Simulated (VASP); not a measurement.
# LiSc12 (a cell with a defect) in VASP: molecular dynamics with PBE+D3(BJ)

Aim: the molecular dynamics of LiSc12 (a cell with a defect) with PBE+D3(BJ).

Program: VASP 6.6.1. These are calculated values, not measurements. Logs are shortened: lines on timing, memory, paths and dates and some standing lists are left out, and cuts for length are marked.

### Step 1. The cell of the first run

The cell holds a defect, 13 atoms: a = 6.620 Å, b = 9.930 Å, c = 5.276 Å, α = 90.00°, β = 90.00°, γ = 120.00°.

### Step 2. Molecular dynamics, PBE+D3(BJ)

File INCAR:

```
ALGO = Normal
EDIFF = 1E-5
ENCUT = 520
GGA = PE
IBRION = 0
ISIF = 2
ISMEAR = -1
ISYM = 0
IVDW = 12
LANGEVIN_GAMMA = 5 5
LASPH = True
LCHARG = False
LREAL = False
LWAVE = False
MDALGO = 3
NBANDS = 80
NELM = 100
NELMIN = 4
NSW = 40
POTIM = 1.0
PREC = Accurate
RANDOM_SEED = 685347 0 0
SIGMA = 0.05
TEBEG = 1260.0
TEEND = 1260.0
```

File KPOINTS:

```
k-points
0
Gamma
  2 1 2
```

File POSCAR:

```
LiSc12
1.0
    6.6200000000      0.0000000000      0.0000000000
   -4.9650000000      8.5996320000      0.0000000000
    0.0000000000      0.0000000000      5.2761400000
Sc Li
12 1
Direct
    0.0642879700      0.1025795600      0.0588645900
    0.1772044000      0.2314086200      0.5462510800
   -0.0435002400      0.3357403900      0.0036446700
    0.1153795300      0.5323168800      0.5414207900
   -0.0418558500      0.6368903000      0.0369306700
    0.2125218000      0.8956163900      0.4351427300
    0.5193382300     -0.0066368200     -0.0887431600
    0.6721394400      0.2083810500      0.5011236800
    0.5247637700      0.3251107200      0.0234213300
    0.6543626700      0.5360695400      0.5040704800
    0.4628752100      0.6306626400      0.0070648200
    0.6765788000      0.9017388200      0.4255375100
    0.8735616700      0.8069957100      0.8439480300
```

Potentials or basis: VASP PAW PBE potentials, release 64 (Sc_sv, Li_sv).

Launch:

```bash
> cat potpaw_PBE.64/Sc_sv/POTCAR potpaw_PBE.64/Li_sv/POTCAR > POTCAR
> mpirun -np 1 vasp_std > vasp.out
```

OUTCAR:

```text
EDIFF = 1E-5
   ENCUT = 520
   GGA = PE
   IBRION = 0
   ISIF = 2
   ISMEAR = -1
   ISYM = 0
   IVDW = 12
   LASPH = True
   LREAL = False
   NELM = 100
   NELMIN = 4
   NSW = 40
   POTIM = 1.0
   PREC = Accurate
   TEBEG = 1260.0
 IVDW          = 12

 ion  position               nearest neighbor table
   1  0.064  0.103  0.059-   9 2.73   3 2.76  13 2.79   2 2.80   2 2.92  12 3.03   7 3.30   6 3.34

   2  0.177  0.231  0.546-   1 2.80   1 2.92  10 3.10   4 3.21   9 3.22   8 3.24   3 3.25  12 3.36
                             8 3.40   9 3.41
   3  0.956  0.336  0.004-   1 2.76   9 2.81   4 2.97   5 2.99   8 3.11   8 3.13  11 3.16   7 3.21
                             2 3.25   4 3.30
   4  0.115  0.532  0.541-   3 2.97  10 3.08   8 3.09  11 3.17   5 3.17   2 3.21   5 3.21   3 3.30
                             6 3.38
   5  0.958  0.637  0.037-  13 2.27   9 2.99   3 2.99  10 3.02   6 3.09   4 3.17   4 3.21  11 3.25
                            10 3.31  11 3.38
   6  0.213  0.896  0.435-  13 2.91  12 3.04   7 3.07   5 3.09   8 3.09   7 3.28   1 3.34   4 3.38

   7  0.519  0.993  0.911-   8 2.85   6 3.07  12 3.07  12 3.20   3 3.21   6 3.28   1 3.30   9 3.33

   8  0.672  0.208  0.501-   7 2.85  12 3.09   4 3.09   6 3.09   3 3.11   9 3.13   3 3.13   2 3.24
                            10 3.31   9 3.32   2 3.40
   9  0.525  0.325  0.023-   1 2.73   3 2.81   5 2.99  10 3.12   8 3.13   2 3.22  11 3.26  10 3.29
                             8 3.32   7 3.33   2 3.41
  10  0.654  0.536  0.504-  13 2.94   5 3.02   4 3.08   2 3.10   9 3.12  11 3.25  11 3.27   9 3.29
                             5 3.31   8 3.31
  11  0.463  0.631  0.007-  13 2.54   3 3.16   4 3.17  12 3.21  10 3.25   5 3.25   9 3.26  10 3.27
                             5 3.38
  12  0.677  0.902  0.426-  13 2.95   1 3.03   6 3.04   7 3.07   8 3.09   7 3.20  11 3.21   2 3.36

  13  0.874  0.807  0.844-   5 2.27  11 2.54   1 2.79   6 2.91  10 2.94  12 2.95

IMPORTANT INFORMATION: All symmetrisations will be switched off!
NOSYMM: (Re-)initialisation of all symmetry stuff for point group C_1.

----------------------------------------------------------------------------------------

                                     Primitive cell

  volume of cell :     300.3683

  direct lattice vectors                    reciprocal lattice vectors
     6.620000000  0.000000000  0.000000000     0.151057402  0.087213034  0.000000000
    -4.965000000  8.599632000  0.000000000     0.000000000  0.116284046  0.000000000
     0.000000000  0.000000000  5.276140000     0.000000000  0.000000000  0.189532499

  length of vectors
     6.620000000  9.929999775  5.276140000     0.174426065  0.116284046  0.189532499

  position of ions in fractional coordinates (direct lattice)
     0.064287970  0.102579560  0.058864590
     0.177204400  0.231408620  0.546251080
     0.956499760  0.335740390  0.003644670
     0.115379530  0.532316880  0.541420790
     0.958144150  0.636890300  0.036930670
     0.212521800  0.895616390  0.435142730
[... 85 lines left out ...]
   NELECT =     135.0000    total number of electrons
   NUPDOWN=      -1.0000    fix difference up-down
   EMIN   =  10.00;   EMAX   =-10.00  energy-range for DOS
   EFERMI =   0.00;   METHOD = LEGACY
   ISMEAR =    -1;   SIGMA  =   0.05  broadening in eV -4-tet -1-fermi 0-gaus
   EFERMI_NEDOS =   21; number of points for ismear=-14 and -15
   IALGO  =     38    algorithm
   IMIX   =      4    mixing-type and parameters
     AMIX     =   0.40;   BMIX     =  1.00
     AMIX_MAG =   1.60;   BMIX_MAG =  1.00
  volume/ion in A,a.u.               =      23.11       155.92
  Fermi-wavevector in a.u.,A,eV,Ry     =   1.254011  2.369737 21.395756  1.572544
  Thomas-Fermi vector in A             =   2.387836
   LORBIT       =      0    0 simple, 1 ext, 2 COOP (PROOUT), +10 PAW based schemes
   GGA     = PE    functional components
   LHFCALC =     F    Hartree Fock is set to
   AEXX    =    0.0000 exact exchange contribution
   IVDW    =    12    specifies the selected vdW correction
   LEPSILON=     F    determine dielectric tensor
   LRPA    =     F    only Hartree local field effects (RPA)
 molecular dynamics for ions
 non-spin polarized calculation
  energy-cutoff  :      520.00
  volume of cell :      300.37
 maximum number of plane-waves:      8104
 NGX is ok and might be reduce to    50
   NGX = 25   NGY = 37   NGZ = 19

--------------------------------------- Ionic step        1  -------------------------------------------

 number of electron     135.0000011 magnetization

 Free energy of the ion-electron system (eV)
  ---------------------------------------------------
  ext. energy  EPLUGINS =         0.00000000
  ---------------------------------------------------
  free energy    TOTEN  =       -73.41873901 eV

  energy without entropy =      -73.24260956  energy(sigma->0) =      -73.33067429

------------------------ aborting loop because EDIFF is reached ----------------------------------------

 Edisp (eV)   -5.06358

 E8    (eV) :    -2.4438
[... 164 lines left out ...]
  ENERGY OF THE ELECTRON-ION-THERMOSTAT SYSTEM (eV)
  ---------------------------------------------------
% ion-electron   TOTEN  =       -78.461263  see above
  kinetic energy EKIN   =         2.053637
  kin. lattice  EKIN_LAT=         0.000000  (temperature 1222.12 K)
  nose potential ES     =         0.000000
  nose kinetic   EPS    =         0.000000
  ---------------------------------------------------
  total energy   ETOTAL =       -76.407626 eV

[... ionic steps 4 to 37 ...]

--------------------------------------- Ionic step       38  -------------------------------------------

 number of electron     135.0000007 magnetization

------------------------ aborting loop because EDIFF is reached ----------------------------------------
[... 117 lines left out ...]
--------------------------------------- Ionic step       40  -------------------------------------------

 number of electron     135.0000002 magnetization

 Free energy of the ion-electron system (eV)
  ---------------------------------------------------
  ext. energy  EPLUGINS =         0.00000000
  ---------------------------------------------------
  free energy    TOTEN  =       -73.26530473 eV

  energy without entropy =      -73.04615024  energy(sigma->0) =      -73.15572749

 E-fermi :   3.7133     XC(G=0):  -9.8800

 val. band max:        3.7109656127   @ k =   0.5000   0.0000   0.0000
 cond. band min:       3.7375104992   @ k =   0.0000   0.0000   0.5000
 fundamental gap:      0.0265448865
 Fermi energy:         3.7132822962

 k-point     1 :       0.0000    0.0000    0.0000
  band No.  band energies     occupation
      1     -45.7257      2.00000
      2     -45.6957      2.00000
      3     -45.6528      2.00000
      4     -45.6238      2.00000
      5     -45.6070      2.00000
      6     -45.5955      2.00000
[... 317 lines left out ...]
     78       4.5934      0.00000
     79       4.7482      0.00000
 [bands above 79 left out]

------------------------ aborting loop because EDIFF is reached ----------------------------------------

 Edisp (eV)   -5.05790

 E8    (eV) :    -2.4396
[... 42 lines left out ...]
  ENERGY OF THE ELECTRON-ION-THERMOSTAT SYSTEM (eV)
  ---------------------------------------------------
% ion-electron   TOTEN  =       -78.323207  see above
  kinetic energy EKIN   =         1.366676
  kin. lattice  EKIN_LAT=         0.000000  (temperature  813.31 K)
  nose potential ES     =         0.000000
  nose kinetic   EPS    =         0.000000
  ---------------------------------------------------
  total energy   ETOTAL =       -76.956532 eV
```

CONTCAR:

```text
LiSc12
   1.00000000000000
     6.6200000000000001    0.0000000000000000    0.0000000000000000
    -4.9649999999999999    8.5996319999999997    0.0000000000000000
     0.0000000000000000    0.0000000000000000    5.2761399999999998
  Sc              Li
    12     1
Direct
     0.0448251187224907    0.0813420368598395    0.0461678258336427
[... 25 lines left out ...]
 -0.89358571E-02 -0.11582794E-01 -0.22245683E-01

           1
   1.00000000000000
  0.10000000E+01  0.00000000E+00  0.00000000E+00  0.00000000E+00
  0.44013572E-01  0.80805487E-01  0.45875013E-01
  0.15836092E+00  0.21405028E+00  0.54167658E+00
  0.98553183E+00  0.34844588E+00  0.98989287E+00
  0.12059705E+00  0.56570945E+00  0.51294496E+00
  0.96711781E+00  0.63443354E+00  0.50346412E-01
  0.22472266E+00  0.93161951E+00  0.41903792E+00
[... 31 lines left out ...]
  0.00000000E+00  0.00000000E+00  0.00000000E+00
  0.00000000E+00  0.00000000E+00  0.00000000E+00
```

Run time: 59 min. Hardware: 1 thread of Intel Xeon Platinum 8259CL at 2.50GHz (Skylake/Cascade Lake), shared host; peak memory 0.56 GiB.

Results:

```
Dispersion energy per atom : -0.389 eV
```

The path:
```csv
step,potential energy change (eV),largest force (eV/Å),pressure (GPa),volume (Å³),temperature (K)
1,0.0000,1.8942,0.70,300.37,1226
2,0.0097,1.8749,0.70,300.37,1222
3,0.0211,1.8504,0.69,300.37,1222
4,0.0310,1.8239,0.70,300.37,1156
5,0.0388,1.7961,0.69,300.37,1073
6,0.0460,1.7610,0.73,300.37,1025
7,0.0537,1.7237,0.72,300.37,1028
8,0.0605,1.6826,0.74,300.37,1028
9,0.0653,1.6383,0.77,300.37,1018
10,0.0635,1.6175,0.77,300.37,1035
11,0.0591,1.6594,0.80,300.37,1057
12,0.0469,1.7049,0.82,300.37,1080
13,0.0340,1.7360,0.82,300.37,1101
14,0.0244,1.7761,0.82,300.37,1086
15,0.0136,1.8040,0.83,300.37,1074
16,0.0070,1.8304,0.84,300.37,1063
17,0.0018,1.8601,0.84,300.37,1057
18,0.0020,1.8846,0.86,300.37,1082
19,0.0037,1.9094,0.88,300.37,1096
20,0.0091,1.9260,0.88,300.37,1081
21,0.0186,1.9376,0.87,300.37,1061
22,0.0294,1.9463,0.91,300.37,1025
23,0.0447,1.9444,0.90,300.37,1003
24,0.0609,1.9389,0.91,300.37,1057
25,0.0811,1.9237,0.92,300.37,1095
26,0.1080,1.9137,0.92,300.37,1073
27,0.1399,1.9049,0.92,300.37,1041
28,0.1708,1.8962,0.92,300.37,985
29,0.1984,1.8800,0.93,300.37,938
30,0.2211,1.8674,0.94,300.37,937
31,0.2367,1.8966,0.93,300.37,937
32,0.2481,1.9685,0.91,300.37,913
33,0.2568,2.0132,0.90,300.37,870
34,0.2593,2.0363,0.91,300.37,872
35,0.2582,2.0399,0.90,300.37,899
36,0.2496,2.0220,0.88,300.37,889
37,0.2360,1.9891,0.87,300.37,864
38,0.2135,1.9271,0.85,300.37,804
39,0.1884,1.8541,0.85,300.37,774
40,0.1591,1.7569,0.83,300.37,813
```

Caveat: the k points lie up to 0.73 Å⁻¹ apart; the cutoff is under 1.25 times the usual one of these potentials, so pressure, stress and relaxed cells hold a basis-set (Pulay) error.
